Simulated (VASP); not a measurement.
Level of theory: LDA (Ceperley-Alder, Perdew-Zunger), VASP's LDA PAW potentials (set 64) (plane waves; VASP).

The input files of a VASP run:

### POSCAR
```
Mg2Ge
1.0
  0.0000000000   3.1341785091   3.1341785091
  3.1341785091   0.0000000000   3.1341785091
  3.1341785091   3.1341785091   0.0000000000
Mg Ge
2 1
Direct
  0.2500000000   0.2500000000   0.2500000000
  0.7500000000   0.7500000000   0.7500000000
  0.0000000000   0.0000000000   1.0000000000
```

### KPOINTS
```
Automatic mesh
0
Gamma
6 6 6
0 0 0
```

INCAR:
```
ALGO = Normal
EDIFF = 1E-6
EDIFFG = -0.02
ENCUT = 400
IBRION = 2
ISIF = 3
ISMEAR = 0
LASPH = .TRUE.
LCHARG = .FALSE.
LMAXMIX = 4
LREAL = .FALSE.
LWAVE = .FALSE.
NELM = 100
NSW = 60
PREC = Accurate
SIGMA = 0.05
SYSTEM = Mg2Ge
```

POTCAR, in this order: Mg Ge_d (LDA.64 set). Program: vasp_std.

The run wrote:

**OSZICAR**
```
       N       E                     dE             d eps       ncg     rms          rms(c)
DAV:   1     0.726436698362E+02    0.72644E+02   -0.82665E+03   446   0.197E+03
DAV:   2    -0.105044171618E+01   -0.73694E+02   -0.71685E+02   426   0.405E+02
DAV:   3    -0.102165381153E+02   -0.91661E+01   -0.90361E+01   526   0.970E+01
DAV:   4    -0.104521895060E+02   -0.23565E+00   -0.23562E+00   471   0.163E+01
DAV:   5    -0.104572407516E+02   -0.50512E-02   -0.50511E-02   511   0.257E+00    0.348E+00
DAV:   6    -0.997612552897E+01    0.48112E+00   -0.66366E-01   521   0.454E+00    0.179E+00
DAV:   7    -0.987248032584E+01    0.10365E+00   -0.30372E-01   496   0.373E+00    0.536E-01
DAV:   8    -0.986943771380E+01    0.30426E-02   -0.16705E-02   516   0.220E+00    0.119E-01
DAV:   9    -0.986908737116E+01    0.35034E-03   -0.13263E-03   506   0.688E-01    0.275E-02
DAV:  10    -0.986907369175E+01    0.13679E-04   -0.10046E-04   501   0.887E-02    0.758E-03
DAV:  11    -0.986907449224E+01   -0.80049E-06   -0.80261E-06   496   0.362E-02
   1 F= -.98690745E+01 E0= -.98688816E+01  d E =-.986907E+01
```

**OUTCAR**
```
------------------------ aborting loop because EDIFF is reached ----------------------------------------
  FORCE on cell =-STRESS in cart. coord.  units (eV):
  Direction    XX          YY          ZZ          XY          YZ          ZX
  --------------------------------------------------------------------------------------
  Total        0.0225757      0.0225757      0.0225757      0.0000000      0.0000000     -0.0000000
  in kB        0.5874232      0.5874232      0.5874232      0.0000000      0.0000000     -0.0000000
  external PRESSURE =       0.5874232 kB  Pullay stress =       0.0000000 kB
  volume of cell :       61.57
      direct lattice vectors                 reciprocal lattice vectors
     0.000000000  3.134178509  3.134178509    -0.159531437  0.159531437  0.159531437
     3.134178509  0.000000000  3.134178509     0.159531437 -0.159531437  0.159531437
     3.134178509  3.134178509  0.000000000     0.159531437  0.159531437 -0.159531437
  FREE ENERGIE OF THE ION-ELECTRON SYSTEM (eV)
  ---------------------------------------------------
  free  energy   TOTEN  =        -9.8690744922 eV

  energy  without entropy=       -9.8686887718  energy(sigma->0) =       -9.86888163

 reached required accuracy - stopping structural energy minimisation
```
(Selected blocks of OUTCAR.)

The compound is Mg2Ge in the antifluorite structure. It was relaxed first, which changed the volume by -6 %. The start is the result of an earlier pass.
